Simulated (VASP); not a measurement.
Calculation: AM05 GGA, VASP's PBE PAW potentials (set 64) (plane waves; VASP).

A VASP calculation is set up with these files.

### KPOINTS
```
Automatic mesh
0
Gamma
1 1 1
0 0 0
```

**POSCAR**
```
Mg atom
1
   12.0000000000     0.0000000000     0.0000000000
    0.0000000000    12.5000000000     0.0000000000
    0.0000000000     0.0000000000    13.0000000000
Mg
1
Direct
  0.0000000000   0.0000000000   0.0000000000
```

INCAR:
```
ALGO=All
EDIFF=1E-6
ENCUT=520
GGA=AM
ISMEAR=0
ISPIN=2
ISYM=0
LASPH=T
LCHARG=F
LORBIT=10
LREAL=F
LWAVE=F
MAGMOM=0
NELM=200
NUPDOWN=0
PREC=Normal
SIGMA=0.01
SYSTEM=Mg atom
```

POTCAR, in this order: Mg (PBE.64 set). Program: vasp_gam. Read from the step before: WAVECAR.

Output of the run:

### OSZICAR
```
       N       E                     dE             d eps       ncg     rms           ort
SDA:   1    -0.136324904333E-01   -0.13632E-01    0.00000E+00     5   0.668E-02   0.000E+00
CGA:   2    -0.141225987572E-01   -0.49011E-03   -0.81141E-03     5   0.167E-02   0.719E-03
CGA:   3    -0.145808583763E-01   -0.45826E-03   -0.45800E-03     5   0.289E-03   0.669E-05
SDA:   4    -0.146611477346E-01   -0.80289E-04   -0.80572E-04     5   0.877E-03  -0.522E-03
 trl   5    -0.146472910339E-01    0.13857E-04   -0.25104E-04     5   0.877E-03  -0.165E-03
SDA:   6    -0.146594282302E-01    0.17195E-05   -0.25104E-04     5   0.219E-03   0.305E-03
 trl   7    -0.146581162576E-01    0.13120E-05   -0.45526E-05     5   0.219E-03  -0.273E-04
SDA:   8    -0.146598828953E-01   -0.45467E-06   -0.45526E-05     5   0.820E-04   0.124E-03
CGA:   9    -0.146621265112E-01   -0.22436E-05   -0.76409E-05     5   0.421E-04   0.995E-05
SDA:  10    -0.146747352777E-01   -0.12609E-04   -0.13708E-04     5   0.181E-03  -0.392E-04
 trl  11    -0.146686250614E-01    0.61102E-05   -0.35980E-05     5   0.181E-03  -0.647E-04
SDA:  12    -0.146731513547E-01    0.15839E-05   -0.35980E-05     5   0.188E-04   0.490E-04
 trl  13    -0.146728033105E-01    0.34804E-06   -0.42986E-06     5   0.188E-04  -0.381E-06
SDA:  14    -0.146730716109E-01    0.79744E-07   -0.42986E-06     5   0.730E-05   0.105E-04
   1 F= -.14673072E-01 E0= -.14673072E-01  d E =-.566809E-15  mag=    -0.0000
```

File OUTCAR:
```
------------------------ aborting loop because EDIFF is reached ----------------------------------------
  FORCE on cell =-STRESS in cart. coord.  units (eV):
  Direction    XX          YY          ZZ          XY          YZ          ZX
  --------------------------------------------------------------------------------------
  Total       -0.0001066      0.0007959      0.0017471      0.0000007     -0.0000014     -0.0000006
  in kB       -0.0000876      0.0006540      0.0014355      0.0000006     -0.0000011     -0.0000005
  external PRESSURE =       0.0006673 kB  Pullay stress =       0.0000000 kB
  volume of cell :     1950.00
      direct lattice vectors                 reciprocal lattice vectors
    12.000000000  0.000000000  0.000000000     0.083333333  0.000000000  0.000000000
     0.000000000 12.500000000  0.000000000     0.000000000  0.080000000  0.000000000
     0.000000000  0.000000000 13.000000000     0.000000000  0.000000000  0.076923077
 POSITION                                       TOTAL-FORCE (eV/Angst)
 -----------------------------------------------------------------------------------
      0.00000      0.00000      0.00000        -0.000001      0.000001      0.000001
 -----------------------------------------------------------------------------------
    total drift:                               -0.000001      0.000001      0.000001
  FREE ENERGIE OF THE ION-ELECTRON SYSTEM (eV)
  ---------------------------------------------------
  free  energy   TOTEN  =        -0.0146730716 eV

  energy  without entropy=       -0.0146730716  energy(sigma->0) =       -0.01467307

 total charge

# of ion       s       p       d       tot
------------------------------------------
    1        0.354   0.000   0.000   0.354

 magnetization (x)

# of ion       s       p       d       tot
------------------------------------------
    1        0.000   0.000  -0.000   0.000
```
(Selected blocks of OUTCAR.)

The atom is in its closed-shell 3s² ground state, with no moment.

The cell is a free atom in a box.
